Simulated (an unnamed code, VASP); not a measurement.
**Cross-check of SnO between VASP and the unnamed code**

One calculation is typed for both programs; each brings its own data sets and cutoff. How far apart do they land? The cell is generated by rule, not measured, and may not be a known phase. The cell is taken from a series of runs on this material, whose earlier steps may have relaxed or scaled it; both programs get it as it stands.

Method: plane waves, with VASP 6.6.1 beside it; zone-centre phonons at PBEsol, in the unnamed code.

The structure was built from a prototype and need not be the compound's stable phase.

## 1. Starting point

The structure is orthorhombic, space group Amm2 (No. 38). The conventional cell has a = 3.189 Å, b = 4.544 Å, c = 4.919 Å, α = 90.00°, β = 90.00°, γ = 90.00°. Nearest to Sn lie 2 O at 2.10 Å. Nearest to O lie 2 Sn at 2.10 Å. Farther neighbours and most contacts between anions are not listed.

As a file:

```xyz
2
Lattice="3.1885 0.0000 0.0000 0.0000 2.2718 2.4595 0.0000 -2.2718 2.4595" Properties=species:S:1:pos:R:3 pbc="T T T"
Sn    0.0000    0.0000    0.2528
O     1.5943    0.0000    1.6205
```

## 2. VASP: zone-centre phonons, PBEsol

Second derivatives magnify differences that forces hide, and they need a tight electronic threshold.

Lines of VASP's logs that name or quote its potential files are left out.

The input, INCAR:

```
SYSTEM = SnO
PREC = Accurate
ENCUT = 600
EDIFF = 1E-08
NELM = 120
ISMEAR = 0
SIGMA = 0.01
LREAL = .FALSE.
ALGO = Normal
GGA = PS
NBANDS = 16
LORBIT = 11
LWAVE = .FALSE.
LCHARG = .FALSE.
ISIF = 2
IBRION = 8
LEPSILON = .TRUE.
LASPH = .TRUE.
GGA_COMPAT = .FALSE.
EFERMI = MIDGAP
KPAR = 2
```

The input, POSCAR:

```
SnO
1.0
    3.1885280598      0.0000000000      0.0000000000
    0.0000000000      2.2717532144      2.4594723563
    0.0000000000     -2.2717532144      2.4594723563
Sn O
1 1
Direct
    0.0000000000      0.0513929484      0.0513929484
    0.5000000000      0.3294452843      0.3294452843
```

The input, KPOINTS:

```
Automatic mesh
0
Gamma
8 8 8
0 0 0
```

The projector-augmented-wave data sets are Sn_d and O (PBE family, release 64).

Launch:

```console
mpirun -np 2 vasp_std
```

Numbers of over 12 decimals in the logs are rounded to 6 here.

Output:

```text
[banner, memory and clock lines left out]
running    2 mpi-ranks, on    1 nodes
 distrk:  each k-point on    1 cores,    2 groups
 distr:  one band on    1 cores,    1 groups

 POSCAR found type information on POSCAR SnO
 POSCAR found :  2 types and       2 ions
|                                                                             |
|               ----> ADVICE to this user running VASP <----                  |
|                                                                             |
|     You enforced a specific xc type in the INCAR file but a different       |
|     [... a line on the potential file left out ...]
|     I HOPE YOU KNOW WHAT YOU ARE DOING!                                     |
|                                                                             |

 LDA part: xc-table for (Slater+PW92), standard interpolation
 POSCAR, INCAR and KPOINTS ok, starting setup
 FFT: planning ... GRIDC
 FFT: planning ... GRID_SOFT
 FFT: planning ... GRID
 WAVECAR not read
 entering main loop
       N       E                     dE             d eps       ncg     rms          rms(c)
DAV:   1     0.149815647235E+03    0.14982E+03   -0.10754E+04  3392   0.205E+03
DAV:   2     0.486353137381E+00   -0.14933E+03   -0.14292E+03  3800   0.424E+02
DAV:   3    -0.127530646335E+02   -0.13239E+02   -0.13194E+02  3856   0.110E+02
DAV:   4    -0.130340868302E+02   -0.28102E+00   -0.28096E+00  4032   0.174E+01
DAV:   5    -0.130420209785E+02   -0.79341E-02   -0.79341E-02  4344   0.277E+00    0.786E+00
DAV:   6    -0.114368734594E+02    0.16051E+01   -0.99931E+00  4248   0.435E+01    0.432E+00
DAV:   7    -0.112870564763E+02    0.14982E+00   -0.11500E+00  3768   0.821E+00    0.161E+00
DAV:   8    -0.112620950515E+02    0.24961E-01   -0.16043E-01  3712   0.387E+00    0.365E-01
DAV:   9    -0.112607669412E+02    0.13281E-02   -0.12409E-02  5040   0.101E+00    0.150E-01
DAV:  10    -0.112609753772E+02   -0.20844E-03   -0.15644E-03  4184   0.529E-01    0.449E-02
DAV:  11    -0.112609088932E+02    0.66484E-04   -0.25993E-04  5048   0.227E-01    0.164E-02
DAV:  12    -0.112609099832E+02   -0.10900E-05   -0.24723E-05  3720   0.434E-02    0.903E-03
DAV:  13    -0.112609092612E+02    0.72199E-06   -0.30421E-06  4504   0.208E-02    0.294E-03
DAV:  14    -0.112609091574E+02    0.10386E-06   -0.48146E-07  5096   0.906E-03    0.361E-04
DAV:  15    -0.112609091206E+02    0.36829E-07   -0.49326E-08  3776   0.175E-03    0.389E-04
DAV:  16    -0.112609091249E+02   -0.43774E-08   -0.22321E-09  1816   0.472E-04
   1 F= -.11260909E+02 E0= -.11260909E+02  d E =0.000000E+00
 Linear response reoptimize wavefunctions to high precision
DAV:   1    -0.112609091262E+02   -0.12815E-08   -0.29231E-10  1848   0.195E-04
DAV:   2    -0.112609091262E+02   -0.90949E-11   -0.53582E-11  1776   0.820E-05
 Linear response G [H, r] |phi>, progress :
  Direction:   1
       N       E                     dE             d eps       ncg     rms
 LRF_COMMUTATOR internal error: the vector H(1)-e(1) S(1) |phi(0)> is not orthog
 onal to |phi(0)> (1.056155906054394E-004,1.158448337257312E-014)
 LRF_COMMUTATOR internal error: the vector H(1)-e(1) S(1) |phi(0)> is not orthog
 onal to |phi(0)> (-1.471330795926318E-004,5.269049085931954E-014)
 LRF_COMMUTATOR internal error: the vector H(1)-e(1) S(1) |phi(0)> is not orthog
 onal to |phi(0)> (1.163749445158013E-004,1.700029006457271E-014)
 LRF_COMMUTATOR internal error: the vector H(1)-e(1) S(1) |phi(0)> is not orthog
 onal to |phi(0)> (1.047789615509775E-004,-5.459521723594207E-014)
 LRF_COMMUTATOR internal error: the vector H(1)-e(1) S(1) |phi(0)> is not orthog
 onal to |phi(0)> (-1.214709010670945E-004,-4.371503159461554E-015)
 LRF_COMMUTATOR internal error: the vector H(1)-e(1) S(1) |phi(0)> is not orthog
 onal to |phi(0)> (-1.156660961310063E-004,-3.368659517999362E-014)
 LRF_COMMUTATOR internal error: the vector H(1)-e(1) S(1) |phi(0)> is not orthog
 onal to |phi(0)> (-1.519176489306329E-004,2.020952849512980E-014)
 LRF_COMMUTATOR internal error: the vector H(1)-e(1) S(1) |phi(0)> is not orthog
 onal to |phi(0)> (1.159923213908121E-004,-6.396272400621683E-014)
 LRF_COMMUTATOR internal error: the vector H(1)-e(1) S(1) |phi(0)> is not orthog
 onal to |phi(0)> (-1.296381127952051E-004,5.953570969552402E-015)
 LRF_COMMUTATOR internal error: the vector H(1)-e(1) S(1) |phi(0)> is not orthog
 onal to |phi(0)> (-1.013265218585691E-004,-5.016820292524926E-015)
 LRF_COMMUTATOR internal error: the vector H(1)-e(1) S(1) |phi(0)> is not orthog
 onal to |phi(0)> (-1.032294081346752E-004,-1.181693631835401E-014)
RMM:   1    -0.348783026747E+02   -0.34878E+02    0.80872E+02  3902   0.300E+02
 LRF_COMMUTATOR internal error: the vector H(1)-e(1) S(1) |phi(0)> is not orthog
 onal to |phi(0)> (1.056155906054394E-004,1.158448337257312E-014)
 LRF_COMMUTATOR internal error: the vector H(1)-e(1) S(1) |phi(0)> is not orthog
[...]
RMM:   9    -0.833534547814E+00   -0.12059E-03    0.69405E-06  6588   0.124E-02    0.935E-04
RMM:  10    -0.833530716237E+00    0.38316E-05   -0.66755E-06  6714   0.523E-03    0.391E-04
RMM:  11    -0.833533083644E+00   -0.23674E-05    0.11831E-06  6891   0.192E-03    0.137E-04
RMM:  12    -0.833533891617E+00   -0.80797E-06    0.12435E-06  6768   0.682E-04    0.487E-05
RMM:  13    -0.833534825560E+00   -0.93394E-06    0.12984E-07  6535   0.254E-04    0.146E-05
[...]
RMM:  13    -0.212757263503E+00   -0.95945E-08    0.15278E-09  9811   0.198E-05    0.447E-07
 first order change of Fermi-energy   0.27313E-04
 force on displaced ion       1 direction 2 :   0.000  -0.461  -0.003
 Born effective charge ion    1 direction 2 :   0.000   2.328   0.001
 Linear response progress:
  Degree of freedom:   3/  6
       N       E                     dE             d eps       ncg     rms          rms(c)
RMM:   1    -0.207947379861E+00   -0.20795E+00    0.97939E-01  4153   0.140E+01
RMM:   2    -0.214051761293E+00   -0.61044E-02   -0.15939E-02  6000   0.115E+00    0.121E-01
RMM:   3    -0.213596937392E+00    0.45482E-03   -0.14414E-03  6011   0.316E-01    0.598E-02
RMM:   4    -0.213325713551E+00    0.27122E-03   -0.12334E-04  6166   0.105E-01    0.378E-02
RMM:   5    -0.213028122812E+00    0.29759E-03   -0.43088E-05  5916   0.606E-02    0.890E-03
RMM:   6    -0.213021868649E+00    0.62542E-05   -0.37313E-06  6251   0.198E-02    0.278E-03
RMM:   7    -0.213030997580E+00   -0.91289E-05   -0.39439E-07  6305   0.624E-03    0.843E-04
RMM:   8    -0.213032423229E+00   -0.14256E-05   -0.12887E-08  6494   0.235E-03    0.481E-04
RMM:   9    -0.213033750914E+00   -0.13277E-05    0.16490E-08  6457   0.859E-04    0.608E-05
RMM:  10    -0.213033828017E+00   -0.77103E-07    0.19883E-08  6875   0.351E-04    0.524E-05
RMM:  11    -0.213033962475E+00   -0.13446E-06    0.23140E-08  6875   0.151E-04    0.124E-05
RMM:  12    -0.213034060376E+00   -0.97901E-07   -0.91435E-09  6783   0.801E-05    0.318E-06
RMM:  13    -0.213034073177E+00   -0.12801E-07   -0.26876E-08  7194   0.478E-05    0.202E-06
RMM:  14    -0.213034082065E+00   -0.88877E-08   -0.21428E-08  5685   0.325E-05    0.381E-07
 first order change of Fermi-energy  -0.24332E+00
 force on displaced ion       1 direction 3 :   0.000   0.000  -7.411
 Born effective charge ion    1 direction 3 :   0.000   0.000   2.866
 Linear response progress:
  Degree of freedom:   4/  6
       N       E                     dE             d eps       ncg     rms          rms(c)
RMM:   1    -0.369822160108E+00   -0.36982E+00    0.36532E-01  9803   0.396E+00
RMM:   2    -0.358474310404E+00    0.11348E-01   -0.26352E-03  7837   0.112E+00    0.140E-01
RMM:   3    -0.360578760272E+00   -0.21044E-02   -0.13503E-03  8653   0.280E-01    0.748E-02
RMM:   4    -0.361935510172E+00   -0.13567E-02   -0.35414E-04  8587   0.137E-01    0.161E-02
RMM:   5    -0.361985748540E+00   -0.50238E-04   -0.13804E-05  8930   0.297E-02    0.552E-03
RMM:   6    -0.361906048721E+00    0.79700E-04   -0.30103E-06  8989   0.108E-02    0.141E-03
RMM:   7    -0.361915273478E+00   -0.92248E-05    0.35340E-08  9112   0.278E-03    0.687E-04
RMM:   8    -0.361910647047E+00    0.46264E-05    0.97938E-09  9059   0.102E-03    0.162E-04
RMM:   9    -0.361907475387E+00    0.31717E-05   -0.13969E-08  9064   0.388E-04    0.633E-05
RMM:  10    -0.361908110638E+00   -0.63525E-06   -0.24517E-08  9350   0.133E-04    0.102E-05
RMM:  11    -0.361908054363E+00    0.56275E-07    0.74890E-09  9920   0.453E-05    0.589E-06
RMM:  12    -0.361908069963E+00   -0.15601E-07   -0.50501E-09  9225   0.181E-05    0.103E-06
RMM:  13    -0.361908053208E+00    0.16755E-07   -0.48362E-09  8070   0.973E-06    0.206E-07
RMM:  14    -0.361908055103E+00   -0.18952E-08    0.24007E-09  5230   0.719E-06    0.666E-08
 first order change of Fermi-energy   0.63964E-03
 force on displaced ion       2 direction 1 :  -5.243   0.000  -0.002
 Born effective charge ion    2 direction 1 :  -4.301   0.000  -0.003
 Linear response progress:
  Degree of freedom:   5/  6
       N       E                     dE             d eps       ncg     rms          rms(c)
RMM:   1    -0.369136286357E+00   -0.36914E+00    0.28027E-01 10884   0.341E+00
RMM:   2    -0.362726667774E+00    0.64096E-02   -0.47494E-03  9161   0.600E-01    0.882E-02
RMM:   3    -0.363722804061E+00   -0.99614E-03   -0.38904E-04  9985   0.158E-01    0.497E-02
RMM:   4    -0.364881182879E+00   -0.11584E-02   -0.18732E-04  9822   0.924E-02    0.125E-02
RMM:   5    -0.364948131279E+00   -0.66948E-04   -0.88092E-06 10223   0.220E-02    0.273E-03
RMM:   6    -0.364876577219E+00    0.71554E-04   -0.10913E-06 10070   0.714E-03    0.105E-03
RMM:   7    -0.364888513115E+00   -0.11936E-04   -0.84812E-08 10241   0.208E-03    0.160E-04
RMM:   8    -0.364890392788E+00   -0.18797E-05   -0.85315E-09 10566   0.558E-04    0.911E-05
RMM:   9    -0.364889838567E+00    0.55422E-06    0.14694E-09 10393   0.169E-04    0.374E-05
RMM:  10    -0.364890102557E+00   -0.26399E-06   -0.14892E-09 10576   0.692E-05    0.847E-06
RMM:  11    -0.364889973796E+00    0.12876E-06   -0.33259E-09 10700   0.247E-05    0.157E-06
RMM:  12    -0.364889975579E+00   -0.17830E-08   -0.29397E-09 10445   0.113E-05    0.630E-07
 first order change of Fermi-energy  -0.13493E-03
 force on displaced ion       2 direction 2 :   0.000  -0.440   0.000
 Born effective charge ion    2 direction 2 :   0.000  -2.333   0.001
 Linear response progress:
  Degree of freedom:   6/  6
       N       E                     dE             d eps       ncg     rms          rms(c)
RMM:   1    -0.367764752600E+00   -0.36776E+00    0.36906E-01  6647   0.422E+00
RMM:   2    -0.361400695998E+00    0.63641E-02   -0.84614E-03  5884   0.754E-01    0.156E-01
RMM:   3    -0.362284526421E+00   -0.88383E-03   -0.89986E-04  5947   0.218E-01    0.762E-02
RMM:   4    -0.362833274286E+00   -0.54875E-03   -0.12585E-04  5999   0.822E-02    0.459E-02
RMM:   5    -0.363494368994E+00   -0.66109E-03   -0.80867E-05  6327   0.600E-02    0.101E-02
RMM:   6    -0.363474528246E+00    0.19841E-04   -0.21359E-06  5769   0.170E-02    0.179E-03
RMM:   7    -0.363463653480E+00    0.10875E-04   -0.34305E-07  6380   0.458E-03    0.878E-04
RMM:   8    -0.363462890504E+00    0.76298E-06   -0.46156E-08  5866   0.163E-03    0.137E-04
RMM:   9    -0.363463829800E+00   -0.93930E-06    0.90264E-10  6424   0.520E-04    0.749E-05
RMM:  10    -0.363463752944E+00    0.76856E-07    0.11708E-08  6304   0.154E-04    0.244E-05
RMM:  11    -0.363463725971E+00    0.26973E-07    0.42134E-09  6671   0.541E-05    0.531E-06
RMM:  12    -0.363463688353E+00    0.37618E-07    0.30311E-09  6648   0.222E-05    0.874E-07
RMM:  13    -0.363463694750E+00   -0.63965E-08   -0.13829E-10  6654   0.973E-06    0.319E-07
 first order change of Fermi-energy   0.24364E+00
 force on displaced ion       2 direction 3 :   0.000   0.000  -7.396
 Born effective charge ion    2 direction 3 :   0.000   0.000  -2.869
 Born effective charges drift removed
 Linear response finished
```

Hardware: 2 MPI ranks of Intel Xeon Platinum 8481C at 2.70GHz (Sapphire Rapids), shared host.

From OUTCAR (step 2):

```text
ion  position               nearest neighbor table
   1  0.000  0.051  0.051-   2 2.10   2 2.10
   2  0.500  0.329  0.329-   1 2.10   1 2.10

  LATTYP: Found a base centered orthorhombic cell.
 ALAT       =     4.5435064288
 B/A-ratio  =     1.0826318373
 C/A-ratio  =     0.7017769447

 Subroutine GETGRP returns: Found  4 space group operations
 (whereof  4 operations were pure point group operations)

The static configuration has the point symmetry C_2v.

 Found    105 irreducible k-points:

   k-points           NKPTS =    105   k-points in BZ     NKDIM =    105   number of bands    NBANDS=     16

   dimension x,y,z NGX =    28 NGY =   28 NGZ =   28
   dimension x,y,z NGXF=    56 NGYF=   56 NGZF=   56

   ENCUT  =  600.0 eV  44.10 Ry    6.64 a.u.   6.37  6.69  6.69*2*pi/ulx,y,z

   NELECT =      20.0000    total number of electrons

 k-points in reciprocal lattice and weights: Automatic mesh
   0.00000000  0.00000000  0.00000000       0.002
   0.12500000  0.00000000  0.00000000       0.004
   0.25000000  0.00000000  0.00000000       0.004
   0.37500000  0.00000000  0.00000000       0.004
   0.50000000  0.00000000  0.00000000       0.002
   0.00000000  0.12500000  0.00000000       0.008
   0.12500000  0.12500000  0.00000000       0.016
   0.25000000  0.12500000  0.00000000       0.016
   0.37500000  0.12500000  0.00000000       0.016
[...]
0.37500000  0.50000000  0.50000000       0.004
   0.50000000  0.50000000  0.50000000       0.002

 average (electrostatic) potential at core
       1-100.3116       2 -68.9159

  Total        0.0818585     -0.0469630      0.0493530      0.0000000      0.0000000      0.0000000
  in kB        3.6808744     -2.1117524      2.2192241      0.0000000      0.0000000      0.0000000
  external PRESSURE =       1.2627821 kB  Pullay stress =       0.0000000 kB

  energy-cutoff  :      600.00
  volume of cell :       35.63
      direct lattice vectors                 reciprocal lattice vectors
     3.188528060  0.000000000  0.000000000     0.313624337  0.000000000  0.000000000
     0.000000000  2.271753214  2.459472356     0.000000000  0.220094329  0.203295637
     0.000000000 -2.271753214  2.459472356     0.000000000 -0.220094329  0.203295637

 POSITION                                       TOTAL-FORCE (eV/Angst)
 -----------------------------------------------------------------------------------
      0.00000      0.00000      0.25280         0.000000      0.000000     -0.065561
      1.59426      0.00000      1.62052         0.000000      0.000000      0.065561
 -----------------------------------------------------------------------------------
    total drift:                               -0.000000     -0.000000      0.000512

 MACROSCOPIC STATIC DIELECTRIC TENSOR (including local field effects in DFT)
 ------------------------------------------------------
          11.502071     0.000000     0.000000
           0.000000    10.079022     0.000000
           0.000000     0.000000     8.988068
 ------------------------------------------------------

 PIEZOELECTRIC TENSOR (including local field effects)  for field in x, y, z        (C/m^2)
          XX          YY          ZZ          XY          YZ          ZX
  --------------------------------------------------------------------------------
  x     0.00000     0.00000     0.00000     0.00000     0.00000    -1.32847
  y     0.00000     0.00000     0.00000     0.00000     0.12312     0.00000
  z    -0.74697     0.40788    -1.40415     0.00000     0.00000     0.00000

 BORN EFFECTIVE CHARGES (including local field effects) (in |e|, cummulative output)
 ---------------------------------------------------------------------------------
 ion    1
    1     4.29199     0.00000     0.00000
    2     0.00000     2.32912     0.00000
    3     0.00000     0.00000     2.86363
 ion    2
    1    -4.29199     0.00000     0.00000
    2     0.00000    -2.32912     0.00000
    3     0.00000     0.00000    -2.86363

 Eigenvectors and eigenvalues of the dynamical matrix
 ----------------------------------------------------

   1 f  =   11.324277 THz    71.152531 2PiTHz  377.737224 cm-1    46.833426 meV
             X         Y         Z           dx          dy          dz
      0.000000  0.000000  0.252799     0.000000    0.000000   -0.344936
      1.594264  0.000000  1.620523     0.000000    0.000000    0.938626

   2 f  =    9.536500 THz    59.919594 2PiTHz  318.103388 cm-1    39.439776 meV
             X         Y         Z           dx          dy          dz
      0.000000  0.000000  0.252799    -0.345454    0.000000    0.000000
      1.594264  0.000000  1.620523     0.938436    0.000000    0.000000

   3 f  =    2.770839 THz    17.409695 2PiTHz   92.425243 cm-1    11.459265 meV
             X         Y         Z           dx          dy          dz
      0.000000  0.000000  0.252799     0.000000    0.351752    0.000000
      1.594264  0.000000  1.620523     0.000000   -0.936093    0.000000

   4 f/i=    0.003624 THz     0.022768 2PiTHz    0.120873 cm-1     0.014986 meV
             X         Y         Z           dx          dy          dz
      0.000000  0.000000  0.252799     0.000000    0.000000    0.938626
      1.594264  0.000000  1.620523     0.000000    0.000000    0.344936

   5 f/i=    0.008315 THz     0.052242 2PiTHz    0.277345 cm-1     0.034386 meV
             X         Y         Z           dx          dy          dz
      0.000000  0.000000  0.252799     0.938436    0.000000    0.000000
      1.594264  0.000000  1.620523     0.345454    0.000000    0.000000

   6 f/i=    0.021037 THz     0.132177 2PiTHz    0.701706 cm-1     0.087000 meV
             X         Y         Z           dx          dy          dz
      0.000000  0.000000  0.252799     0.000000   -0.936093    0.000000
      1.594264  0.000000  1.620523     0.000000   -0.351752    0.000000

 MACROSCOPIC STATIC DIELECTRIC TENSOR IONIC CONTRIBUTION
 ------------------------------------------------------
          17.794383    -0.000000     0.000000
          -0.000000    61.095070    -0.000000
           0.000000    -0.000000     5.624986
 ------------------------------------------------------

 ELASTIC MODULI CONTR FROM IONIC RELAXATION (kBar)
 Direction    XX          YY          ZZ          XY          YZ          ZX
 --------------------------------------------------------------------------------
 XX       -1027.9686   -287.9891   -841.4116      0.0000     -0.0000     -0.0000
 YY        -287.9891    -80.6812   -235.7244      0.0000     -0.0000     -0.0000
 ZZ        -841.4116   -235.7244   -688.7112      0.0000     -0.0000     -0.0000
 XY           0.0000      0.0000      0.0000      0.0000      0.0000      0.0000
 YZ          -0.0000     -0.0000     -0.0000      0.0000    -33.1967     -0.0000
 ZX          -0.0000     -0.0000     -0.0000      0.0000     -0.0000   -816.2944
 --------------------------------------------------------------------------------

 PIEZOELECTRIC TENSOR IONIC CONTR  for field in x, y, z        (C/m^2)
          XX          YY          ZZ          XY          YZ          ZX
  --------------------------------------------------------------------------------
  x     0.00000     0.00000     0.00000     0.00000     0.00000     3.58622
  y    -0.00000    -0.00000    -0.00000     0.00000    -1.34005    -0.00000
  z     2.26268     0.63390     1.85205     0.00000     0.00000     0.00000
```

The gap is read on the k-mesh alone, so it is an upper bound where the band edges lie off the mesh. Energies printed during the response cycles are not total energies of the cell. The dielectric response converges more slowly with the mesh than energies do, so tensor and charges may still move on a finer one. The PAW data sets were made with PBE, which is usual practice but a small mismatch for other functionals.

(Continued in part 2 of 2.)

[Lines on the potential files, build, host, timing and source positions are cut from VASP's logs without a mark.]

[Logs are printed without paths, hosts, clocks, repeated set-up lines and the standing remarks that a program may print on its own settings, such as how far it seeks lower states.]

[Hosts, paths, dates, database ids (printed as entryN), source tags and the programs' standing remarks are cut or masked in the printed files.]
